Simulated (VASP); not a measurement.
OSZICAR of a VASP run on Yb (fcc):

**OSZICAR**
```
       N       E                     dE             d eps       ncg     rms          rms(c)
DAV:   1     0.281281817652E+01    0.28128E+01   -0.43821E+03   488   0.860E+02
DAV:   2    -0.151733107548E+01   -0.43301E+01   -0.41949E+01   560   0.498E+01
DAV:   3    -0.154893619478E+01   -0.31605E-01   -0.31604E-01   616   0.470E+00
DAV:   4    -0.154902844002E+01   -0.92245E-04   -0.92245E-04   632   0.213E-01
DAV:   5    -0.154902860538E+01   -0.16536E-06   -0.16549E-06   624   0.746E-03    0.815E+00
DAV:   6    -0.155645551395E+01   -0.74269E-02   -0.13337E-03   600   0.359E-01    0.488E+00
DAV:   7    -0.155963627949E+01   -0.31808E-02   -0.39123E-03   544   0.584E-01    0.454E-02
DAV:   8    -0.155962650511E+01    0.97744E-05   -0.54558E-05   576   0.717E-02    0.124E-02
DAV:   9    -0.155962612230E+01    0.38281E-06   -0.98650E-06   592   0.319E-02
   1 F= -.15596261E+01 E0= -.15593730E+01  d E =-.155963E+01
```

**Question.** Which electronic solver shows in the log?

**Answer.** It is blocked Davidson (ALGO = Normal, or the opening steps of other solvers). The INCAR had ALGO = Normal.

**Question.** Can the final energy be trusted as converged?

**Answer.** The run converged. It stopped with EDIFF = 1E-6, NELM = 100, NSW = 60 and EDIFFG = -0.01 after 1 ionic step (AM05 GGA, plane waves, VASP's PBE PAW potentials (set 64)). The 4f electrons are frozen in the core of the lanthanide potential, so the 4f levels are missing from the bands. In divalent Yb, as here, the 4f shell is full and carries no moment, so no magnetism is lost.

The crystal is Yb in the fcc structure. It was relaxed first, which changed the volume by -8 %. The start is the result of an earlier pass.
